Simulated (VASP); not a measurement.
A 71-atom supercell of AlN (wurtzite) holds Ge on the Al site with a neighbouring N vacancy in charge state -1. It is relaxed twice with PBE, with the total moment held at 1 and at 3 μB, and the energies are then taken at fixed atoms. These are computed with HSE06 screened hybrid, VASP's PBE PAW potentials (set 64) (plane waves; VASP 6.6.1). Run with PREC = Normal, LREAL = Auto, ISYM = 0, NELECT = 285.0, EDIFF = 1E-5, 400 eV cut-off, 1×1×1 Γ-centred mesh, Gaussian smearing of 0.050 eV, potentials Al N Ge.

The cell is charged, with a uniform compensating background. The supercell is sampled at Γ alone, which is coarse: total energies, pressure and levels can be off, energies of defects by several tenths of an eV.

Task: Which spin state lies lower, and by how much?

Result: The state with 1 μB lies lower, by 0.30 eV.

The cell is a supercell with a defect, built from AlN (wurtzite). The cell's shape comes from a PBE relaxation.
